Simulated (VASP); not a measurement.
These are PBE GGA with D4 dispersion, VASP's PBE PAW potentials (set 64) (plane waves; VASP) values and carry that method's errors.

VASP ran on this input.

INCAR:
```
SYSTEM  =  Li2S
PREC  =  Accurate; ENCUT  =  520; LREAL  =  .FALSE.
LASPH  =  .TRUE.
EDIFF  =  1E-7; NELM  =  100; ALGO  =  Normal
ISMEAR  =  0; SIGMA  =  0.05
GGA  =  PE; IVDW  =  13
ISIF  =  2
LWAVE  =  .FALSE.; LCHARG  =  .FALSE.
```

### KPOINTS
```
Automatic mesh
0
Gamma
7 7 7
0 0 0
```

### POSCAR
```
Li2S
1
    0.0000000000     2.7909018077     2.7909018077
    2.7909018077     0.0000000000     2.7909018077
    2.7909018077     2.7909018077     0.0000000000
Li S
2 1
Direct
  0.2500000000   0.2500000000   0.2500000000
  0.7500000000   0.7500000000   0.7500000000
  0.0000000000   0.0000000000   0.0000000000
```

POTCAR, in this order: Li_sv S (PBE.64 set). Program: vasp_std.

Output

OSZICAR:
```
       N       E                     dE             d eps       ncg     rms          rms(c)
DAV:   1     0.390867967259E+02    0.39087E+02   -0.56803E+03   400   0.117E+03
DAV:   2    -0.606008661281E+01   -0.45147E+02   -0.42713E+02   516   0.199E+02
DAV:   3    -0.119768269864E+02   -0.59167E+01   -0.58965E+01   694   0.581E+01
DAV:   4    -0.122608339266E+02   -0.28401E+00   -0.28355E+00   590   0.134E+01
DAV:   5    -0.122663359343E+02   -0.55020E-02   -0.55012E-02   616   0.181E+00    0.401E+00
DAV:   6    -0.119748707296E+02    0.29147E+00   -0.63839E-01   426   0.368E+00    0.311E+00
DAV:   7    -0.119587384548E+02    0.16132E-01   -0.19614E-01   560   0.223E+00    0.186E+00
DAV:   8    -0.119688332995E+02   -0.10095E-01   -0.30385E-02   524   0.125E+00    0.572E-01
DAV:   9    -0.119682099099E+02    0.62339E-03   -0.20447E-03   524   0.256E-01    0.207E-01
DAV:  10    -0.119687365212E+02   -0.52661E-03   -0.11093E-03   438   0.213E-01    0.108E-01
DAV:  11    -0.119687313884E+02    0.51328E-05   -0.49781E-05   572   0.545E-02    0.287E-02
DAV:  12    -0.119687368630E+02   -0.54746E-05   -0.94068E-06   442   0.226E-02    0.692E-03
DAV:  13    -0.119687365381E+02    0.32496E-06   -0.41864E-07   640   0.625E-03    0.514E-03
DAV:  14    -0.119687363659E+02    0.17218E-06   -0.10180E-07   368   0.307E-03    0.124E-03
DAV:  15    -0.119687364360E+02   -0.70063E-07   -0.31268E-08   228   0.176E-03
   1 F= -.12321945E+02 E0= -.12321945E+02  d E =-.897095E-13
```

File OUTCAR:
```
------------------------ aborting loop because EDIFF is reached ----------------------------------------
  Edisp (eV):   -0.35321
  FORCE on cell =-STRESS in cart. coord.  units (eV):
  Direction    XX          YY          ZZ          XY          YZ          ZX
  --------------------------------------------------------------------------------------
  Total       0.38469     0.38469     0.38469     0.00000     0.00000     0.00000
  in kB      14.17595    14.17595    14.17595     0.00000     0.00000     0.00000
  external pressure =       14.18 kB  Pullay stress =        0.00 kB
  volume of cell :       43.48
      direct lattice vectors                 reciprocal lattice vectors
     0.000000000  2.790901808  2.790901808    -0.179153562  0.179153562  0.179153562
     2.790901808  0.000000000  2.790901808     0.179153562 -0.179153562  0.179153562
     2.790901808  2.790901808  0.000000000     0.179153562  0.179153562 -0.179153562
 POSITION                                       TOTAL-FORCE (eV/Angst)
 -----------------------------------------------------------------------------------
      1.39545      1.39545      1.39545        -0.000000      0.000000      0.000000
      4.18635      4.18635      4.18635         0.000000     -0.000000     -0.000000
      0.00000      0.00000      0.00000        -0.000000     -0.000000     -0.000000
 -----------------------------------------------------------------------------------
    total drift:                                0.000000     -0.000000      0.000000
  FREE ENERGIE OF THE ION-ELECTRON SYSTEM (eV)
  ---------------------------------------------------
  free  energy   TOTEN  =       -12.3219446364 eV

  energy  without entropy=      -12.3219446364  energy(sigma->0) =      -12.32194464
```
(Selected blocks of OUTCAR.)

**OUTCAR**
```
 val. band max:        1.8576618464   @ k =   0.0000   0.0000   0.0000

 cond. band min:       5.3573135335   @ k =   0.4286   0.4286   0.0000


 Fermi energy:         2.0907652258

 k-point     1 :       0.0000    0.0000    0.0000
  band No.  band energies     occupation
      1     -42.2139      2.00000
      2     -42.1598      2.00000
      3      -9.3349      2.00000
      4       1.8577      2.00000
      5       1.8577      2.00000
      6       1.8577      2.00000
      7       6.4580      0.00000
      8       8.1105      0.00000
      9       8.1105      0.00000
     10       8.1105      0.00000

 k-point     2 :       0.1429    0.0000    0.0000
  band No.  band energies     occupation
      1     -42.2110      2.00000
      2     -42.1620      2.00000
      3      -9.2544      2.00000
      4       1.0628      2.00000
      5       1.7344      2.00000
      6       1.7344      2.00000
      7       6.9777      0.00000
      8       8.4240      0.00000
      9       8.4240      0.00000
     10       8.6389      0.00000

 k-point     3 :       0.2857    0.0000    0.0000
  band No.  band energies     occupation
      1     -42.2029      2.00000
      2     -42.1691      2.00000
      3      -9.0576      2.00000
      4      -0.2532      2.00000
      5       1.4934      2.00000
      6       1.4934      2.00000
      7       7.6889      0.00000
      8       8.7050      0.00000
      9       8.7050      0.00000
     10       9.7638      0.00000

 k-point     4 :       0.4286    0.0000    0.0000
  band No.  band energies     occupation
      1     -42.1916      2.00000
      2     -42.1796      2.00000
      3      -8.8802      2.00000
      4      -1.1047      2.00000
      5       1.3270      2.00000
      6       1.3270      2.00000
      7       8.1905      0.00000
      8       8.5038      0.00000
      9       8.5038      0.00000
     10      10.4857      0.00000

 k-point     5 :       0.1429    0.1429    0.0000
...
```

The compound is Li2S in the antifluorite structure. This cell is one point of a volume scan, at 0.97 of the reference volume.
